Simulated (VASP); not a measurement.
# RbNaF2 (R-3m) in VASP: a series of runs

RbNaF2 is run at these levels: LDA, PBE; tasks: G0W0 quasiparticle levels.

All numbers are computed with VASP 6.6.1; they aren't measurements. Logs are shortened: lines on timing, memory, paths and dates and some standing lists are left out, and cuts for length are marked.

## (1) The cell of the first run

It takes space group R-3m (No. 166, trigonal). Conventional cell: a = 3.574 Å, b = 3.574 Å, c = 18.205 Å, α = 90.00°, β = 90.00°, γ = 120.00°. Na (site symmetry -3m) has 6 F at 2.40 Å within 3.2 Å. Rb (site symmetry -3m) has 6 F at 2.74 Å and 6 Rb at 3.57 Å and 6 Na at 3.67 Å within 3.7 Å. F (site symmetry 3m) has 3 Na at 2.40 Å and 3 Rb at 2.74 Å and 3 F at 3.22 Å within 3.3 Å.

## (2) G0W0 quasiparticle levels, LDA

The input, POSCAR:

```
RbNaF2
1.0
    1.7868266311      1.0316248365      6.0682659587
   -1.7868266311      1.0316248365      6.0682659587
    0.0000000000     -2.0632496730      6.0682659587
Na Rb F
1 1 2
Direct
    1.0000000000      0.0000000000      0.0000000000
    0.5000000000      0.5000000000      0.5000000000
    0.2654701795      0.2654701795      0.2654701795
    0.7345298205      0.7345298205      0.7345298205
```

The input, INCAR.step1:

```
ALGO = Normal
EDIFF = 1E-8
ENCUT = 500
ISMEAR = 0
LASPH = True
LCHARG = False
LREAL = False
LWAVE = True
NELM = 80
PREC = Accurate
SIGMA = 0.01
```

The input, INCAR.step2:

```
ALGO = Exact
EDIFF = 1E-8
ENCUT = 500
ISMEAR = 0
ISTART = 1
LASPH = True
LCHARG = False
LOPTICS = True
LREAL = False
LWAVE = True
NBANDS = 268
NELM = 1
PREC = Accurate
SIGMA = 0.01
```

The input, INCAR.step3:

```
ALGO = EVGW0
EDIFF = 1E-8
ENCUT = 500
ENCUTGW = 140.0
ISMEAR = 0
ISTART = 1
LASPH = True
LCHARG = False
LREAL = False
LWAVE = False
NBANDS = 268
NBANDSGW = 24
NELMGW = 1
NOMEGA = 48
PREC = Accurate
PRECFOCK = Fast
SIGMA = 0.01
```

The input, KPOINTS:

```
k-points
0
Gamma
  4 4 4
```

Potentials or basis: VASP PAW LDA potentials, release 64 (Na_sv_GW, Rb_sv_GW, F_GW).

The run is started by

```bash
cat potpaw_LDA.64/Na_sv_GW/POTCAR potpaw_LDA.64/Rb_sv_GW/POTCAR potpaw_LDA.64/F_GW/POTCAR > POTCAR
cp INCAR.step1 INCAR
mpirun -np 1 vasp_std > vasp.out
cp INCAR.step2 INCAR
mpirun -np 1 vasp_std > vasp.out
cp INCAR.step3 INCAR
mpirun -np 1 vasp_std > vasp.out
```

OUTCAR:

```text
EDIFF = 1E-8
   ENCUT = 500
   ENCUTGW = 140.0
   ISMEAR = 0
   ISTART = 1
   LASPH = True
   LREAL = False
   NELMGW = 1
   PREC = Accurate
   PRECFOCK = Fast

 ion  position               nearest neighbor table
   1  0.000  0.000  0.000-
   2  0.500  0.500  0.500-
   3  0.265  0.265  0.265-
   4  0.735  0.735  0.735-

  LATTYP: Found a trigonal (rhomboedric) cell.
 ALAT       =     6.4094345272
 COS(alpha) =     0.8445626449

  Lattice vectors:

 A1 = (   1.7868266311,   1.0316248365,   6.0682659587)
 A2 = (  -1.7868266311,   1.0316248365,   6.0682659587)
 A3 = (   0.0000000000,  -2.0632496730,   6.0682659587)

Analysis of symmetry for initial positions (statically):
=====================================================================
 Subroutine PRICEL returns:
 Original cell was already a primitive cell.

 Routine SETGRP: Setting up the symmetry group for a
 trigonal (rhombohedral) supercell.

 Subroutine GETGRP returns: Found 12 space group operations
 (whereof 12 operations were pure point group operations)
 out of a pool of 12 trial point group operations.

The static configuration has the point symmetry D_3d.

Analysis of symmetry for dynamics (positions and initial velocities):
=====================================================================
 Subroutine PRICEL returns:
 Original cell was already a primitive cell.

 Routine SETGRP: Setting up the symmetry group for a
 trigonal (rhombohedral) supercell.

 Subroutine GETGRP returns: Found 12 space group operations
 (whereof 12 operations were pure point group operations)
 out of a pool of 12 trial point group operations.

The dynamic configuration has the point symmetry D_3d.

 Subroutine INISYM returns: Found 12 space group operations
 (whereof 12 operations are pure point group operations),
 and found     1 'primitive' translations

----------------------------------------------------------------------------------------

                                     Primitive cell

  volume of cell :      67.1151

  direct lattice vectors                    reciprocal lattice vectors
     1.786826631  1.031624837  6.068265959     0.279825693  0.161557439  0.054930574
    -1.786826631  1.031624837  6.068265959    -0.279825693  0.161557439  0.054930574
     0.000000000 -2.063249673  6.068265959     0.000000000 -0.323114878  0.054930574

  length of vectors
     6.409434527  6.409434527  6.409434527     0.327750808  0.327750808  0.327750808

  position of ions in fractional coordinates (direct lattice)
     0.000000000  0.000000000  0.000000000
     0.500000000  0.500000000  0.500000000
     0.265470179  0.265470179  0.265470179
     0.734529821  0.734529821  0.734529821

  ion indices of the primitive-cell ions
   primitive index   ion index
                 1           1
                 2           2
                 3           3
                 4           4

----------------------------------------------------------------------------------------

 KPOINTS: k-points

Automatic generation of k-mesh.
 Grid dimensions read from file:
 generate k-points for:    4    4    4

 Generating k-lattice:

  Cartesian coordinates                     Fractional coordinates (reciprocal lattice)
     0.069956423  0.040389360  0.013732644     0.250000000 -0.000000000  0.000000000
    -0.069956423  0.040389360  0.013732644    -0.000000000  0.250000000  0.000000000
     0.000000000 -0.080778720  0.013732644     0.000000000  0.000000000  0.250000000

  Length of vectors
     0.081937702  0.081937702  0.081937702

  Shift w.r.t. Gamma in fractional coordinates (k-lattice)
     0.000000000  0.000000000  0.000000000

 Subroutine IBZKPT returns following result:
 ===========================================

 Found     13 irreducible k-points:

 Following reciprocal coordinates:
            Coordinates               Weight
  0.000000  0.000000  0.000000      1.000000
  0.250000  0.000000  0.000000      6.000000
  0.500000  0.000000  0.000000      3.000000
  0.250000  0.250000  0.000000      6.000000
  0.500000  0.250000 -0.000000     12.000000
 -0.250000  0.250000  0.000000      6.000000
  0.500000  0.500000  0.000000      3.000000
  0.250000  0.250000  0.250000      2.000000
  0.500000  0.250000  0.250000      6.000000
 -0.250000  0.250000  0.250000      6.000000
  0.500000  0.500000  0.250000      6.000000
 -0.250000  0.500000  0.250000      6.000000
  0.500000  0.500000  0.500000      1.000000
   k-points           NKPTS =     13   k-points in BZ     NKDIM =     64   number of bands    NBANDS=    268
   number of dos      NEDOS =    301   number of ions     NIONS =      4
   total plane-waves  NPLWV = 110592
   dimension x,y,z NGX =    48 NGY =   48 NGZ =   48
   dimension x,y,z NGXF=    96 NGYF=   96 NGZF=   96
   ions per type =               1   1   2
   NGX,Y,Z   is equivalent  to a cutoff of  12.45, 12.45, 12.45 a.u.
   NGXF,Y,Z  is equivalent  to a cutoff of  24.90, 24.90, 24.90 a.u.
 SYSTEM =  unknown system
   PREC   = accura    normal or accurate (medium, high low for compatibility)
   ISTART =      1    job   : 0-new  1-cont  2-samecut
   ICHARG =      0    charge: 1-file 2-atom 10-const
   ISPIN  =      1    spin polarized calculation?
   LNONCOLLINEAR =      F non collinear calculations
   LSORBIT =      F    spin-orbit coupling
   LASPH  =      T    aspherical Exc in radial PAW
   ENCUT  =  500.0 eV  36.75 Ry    6.06 a.u.  11.69 11.69 11.69*2*pi/ulx,y,z
   NELM   =     60;   NELMIN=  2; NELMDL=  0     # of ELM steps
   EDIFF  = 0.1E-07   stopping-criterion for ELM
   LREAL  =      F    real-space projection
   EDIFFG = 0.1E-06   stopping-criterion for IOM
   NSW    =      0    number of steps for IOM
   IBRION =     -1    ionic relax: 0-MD 1-quasi-New 2-CG
   NFREE  =      0    steps in history (QN), initial steepest desc. (CG)
   ISIF   =      0    stress and relaxation
   ISYM   =      3    0-nonsym 1-usesym 2-fastsym
   POTIM  = 0.5000    time-step for ionic-motion
   TEBEG  =    0.0;   TEEND  =   0.0 temperature during run
   PSTRESS=    0.0 pullay stress
   NELECT =      32.0000    total number of electrons
   NUPDOWN=      -1.0000    fix difference up-down
   EMIN   =  10.00;   EMAX   =-10.00  energy-range for DOS
   EFERMI =   0.00;   METHOD = LEGACY
   ISMEAR =     0;   SIGMA  =   0.01  broadening in eV -4-tet -1-fermi 0-gaus
   EFERMI_NEDOS =   21; number of points for ismear=-14 and -15
   IALGO  =     38    algorithm
   IMIX   =      4    mixing-type and parameters
     AMIX     =   0.40;   BMIX     =  1.00
     AMIX_MAG =   1.60;   BMIX_MAG =  1.00
  volume/ion in A,a.u.               =      16.78       113.23
  Fermi-wavevector in a.u.,A,eV,Ry     =   1.278944  2.416853 22.255013  1.635697
  Thomas-Fermi vector in A             =   2.411458
   LORBIT       =      0    0 simple, 1 ext, 2 COOP (PROOUT), +10 PAW based schemes
   GGA     = CA    functional components
   LHFCALC =     T    Hartree Fock is set to
   PRECFOCK=fast      Normal, Fast or Accurate (Low or Medium for compatibility)
   ENCUT4O =  -1.0   cutoff for four orbital integrals eV
   NKREDX  =     1    reduce k-point grid by
   NKREDY  =     1    reduce k-point grid by
   NKREDZ  =     1    reduce k-point grid by
   AEXX    =    1.0000 exact exchange contribution
   HFSCREEN=    0.0000 screening length (either q_TF or 0.3 A-1)
   HFSCREENC=   0.0000 screening length for correlation (either q_TF or 0.3 A-1)
   ENCUTFOCK=  -1.0 apply spherical cutoff to Coloumb kernel
   IVDW    =     0    specifies the selected vdW correction
   LEPSILON=     F    determine dielectric tensor
   LRPA    =     F    only Hartree local field effects (RPA)
   LRPAFORCE           =     F    calculate RPA forces
   ENCUTGW             = 140.0    cutoff for response function in eV
   ENCUTGWSOFT         = 112.0    soft cutoff for Coulomb kernel in GW response function in eV
   ENCUTLF             =  -1.0    cutoff for local field effects
   NELMGW              =     1    number of iterations in solving QP/BSE equation
   NELMHF              =     1    number of iterations in the inner HF iteration
   NKREDLFX            =     1    NKREDLFY  =   1   NKREDLFZ  =   1
 non-spin polarized calculation
 Gauss-broadening in eV      SIGMA  =   0.01
  energy-cutoff  :      500.00
  volume of cell :       67.12
 maximum number of plane-waves:      1745
 NGX is ok and might be reduce to    48
  NGX = 28; NGY = 28; NGZ = 28
   NGX = 23   NGY = 23   NGZ = 23
 maximum number of plane-waves:       261
 NGX is ok and might be reduce to    28

 QP shifts <psi_nk| G(iteration)W_0 |psi_nk>: iteration 1
 for sc-GW calculations column KS-energies equals QP-energies in previous step
 and V_xc(KS)=  KS-energies - (<T + V_ion + V_H > + <T+V_H+V_ion>^1  + <V_x>^1)

 k-point   1 :       0.0000    0.0000    0.0000
  band No.  KS-energies  QP-energies   sigma(KS)   V_xc(KS)     V^pw_x(r,r')   Z            occupation Imag(sigma)

      1     -48.0199     -58.3181     -41.2465     -28.4355     -48.8424       0.8039       2.0000       0.4310
      2     -24.6831     -26.8286     -19.3513     -16.4086     -26.9252       0.7291       2.0000       1.4615
      3     -20.8385     -26.5653     -33.8153     -26.7074     -39.9840       0.8057       2.0000       0.3701
      4     -20.5613     -26.8155     -35.7171     -28.2402     -41.2924       0.8365       2.0000       0.1859
      5     -20.5613     -26.8155     -35.7171     -28.2402     -41.2924       0.8365       2.0000       0.1859
      6     -19.9751     -23.9952     -27.8200     -22.3024     -36.5448       0.7286       2.0000       1.0611
[... 16 lines left out ...]
     23      11.9009      14.2990      -8.8556     -11.6532      -5.3103       0.8572       0.0000      -0.1690
     24      12.5774      14.8794      -8.4780     -11.1733      -5.0731       0.8541       0.0000      -0.2157

 k-point   2 :       0.2500    0.0000    0.0000
  band No.  KS-energies  QP-energies   sigma(KS)   V_xc(KS)     V^pw_x(r,r')   Z            occupation Imag(sigma)

      1     -48.0183     -58.3683     -41.2499     -28.4387     -48.8459       0.8079       2.0000       0.4305
      2     -24.5648     -26.6986     -19.4085     -16.4831     -26.9370       0.7294       2.0000       1.4328
      3     -20.7764     -26.5962     -34.1599     -26.9866     -40.2265       0.8113       2.0000       0.3380
      4     -20.6968     -26.6344     -34.5045     -27.2671     -40.4631       0.8204       2.0000       0.3060
      5     -20.5678     -26.8177     -35.7004     -28.2230     -41.2740       0.8358       2.0000       0.1870
      6     -19.8606     -24.1353     -28.9842     -23.2288     -37.3609       0.7427       2.0000       0.9453
[... 16 lines left out ...]
     23      11.8724      14.3289      -9.4350     -12.3108      -5.9047       0.8542       0.0000      -0.1722
     24      12.9800      15.0985      -7.4754      -9.9446      -4.0619       0.8580       0.0000      -0.2219
[... 278 lines left out ...]
     23      12.8196      15.2172      -8.1707     -10.9564      -4.7548       0.8607       0.0000      -0.2051
     24      12.8225      15.0354      -8.0419     -10.6304      -4.5667       0.8549       0.0000      -0.2311

 k-point  13 :       0.5000    0.5000    0.5000
  band No.  KS-energies  QP-energies   sigma(KS)   V_xc(KS)     V^pw_x(r,r')   Z            occupation Imag(sigma)

      1     -48.0198     -58.3496     -41.2464     -28.4356     -48.8423       0.8063       2.0000       0.4310
      2     -24.6831     -26.8357     -19.3542     -16.4103     -26.9264       0.7312       2.0000       1.4608
      3     -20.8087     -26.6260     -34.1344     -26.9686     -40.1817       0.8118       2.0000       0.3353
      4     -20.5612     -26.8360     -35.7179     -28.2403     -41.2932       0.8392       2.0000       0.1859
      5     -20.5612     -26.8360     -35.7179     -28.2403     -41.2932       0.8392       2.0000       0.1859
      6     -20.0943     -24.1344     -27.7315     -22.1796     -36.4864       0.7277       2.0000       1.0729
[... 16 lines left out ...]
     23      11.8119      14.2066      -8.7479     -11.5256      -5.2218       0.8621       0.0000      -0.1661
     24      12.1667      13.8771      -6.1263      -8.1167      -2.6644       0.8593       0.0000      -0.2375
```

Wall time 65 min (1 thread of AMD EPYC 7R43 (Zen 3), shared host); peak memory 1.2 GiB.

Results:

- Quasiparticle gap: 9.31 eV
- Least direct quasiparticle gap: 9.31 eV
- Band gap of the starting levels on the mesh: 5.49 eV
- Least direct gap of the starting levels on the mesh: 5.49 eV

Caveat: the k points lie up to 0.51 Å⁻¹ apart; bands, screening cutoff and mesh are small and nothing is extrapolated, so the quasiparticle values aren't converged.

(Part 1 of 2 ends here.)
